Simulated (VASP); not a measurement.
These are PBEsol GGA, VASP's PBE PAW potentials (set 64) (plane waves; VASP) values and carry that method's errors.

The input files of a VASP run:

POSCAR:
```
Sb2Te3
1
    4.2689012663    -0.0000000000    -0.0000000000
   -2.1344506332     3.6969767214     0.0000000000
    0.0000000000    -0.0000000000    30.1758951897
Sb Te
6 9
Direct
  0.3333330000   0.6666670000   0.0645741693
  0.3333330000   0.6666670000   0.2687598307
  0.0000000000   0.0000000000   0.3979071693
  0.0000000000   0.0000000000   0.6020928307
  0.6666670000   0.3333330000   0.7312401693
  0.6666670000   0.3333330000   0.9354258307
  0.0000000000   0.0000000000   0.0000000000
  0.0000000000   0.0000000000   0.2124331551
  0.6666670000   0.3333330000   0.1208998449
  0.6666670000   0.3333330000   0.3333330000
  0.6666670000   0.3333330000   0.5457661551
  0.3333330000   0.6666670000   0.4542338449
  0.3333330000   0.6666670000   0.6666670000
  0.3333330000   0.6666670000   0.8791001551
  0.0000000000   0.0000000000   0.7875668449
```

**INCAR**
```
ALGO = Normal
EDIFF = 1E-6
EDIFFG = -0.02
ENCUT = 480
GGA = PS
IBRION = 2
ISIF = 3
ISMEAR = 1
LASPH = .TRUE.
LCHARG = .FALSE.
LMAXMIX = 4
LREAL = Auto
LWAVE = .FALSE.
NELM = 100
NSW = 60
PREC = Accurate
SIGMA = 0.1
SYSTEM = Sb2Te3
```

### KPOINTS
```
K-points
0
gamma
8 8 1
```

POTCAR, in this order: Sb Te (PBE.64 set). Program: vasp_std.

### Question
What will the output report for the number of irreducible k-points (NKPTS), largest plane-wave count, number of space-group operations, FFT grid (NGX, NGY, NGZ)?

### Answer

```yaml
number of irreducible k-points (NKPTS): 10
largest_plane_wave_count: 11441
number_of_space_group_operations: 12
FFT grid (NGX, NGY, NGZ): 32 × 32 × 216
```

The compound is Sb2Te3 in the tetradymite structure. This run relaxes it. Symmetry was kept, so distortions that lower it aren't found. The start is the result of an earlier pass.
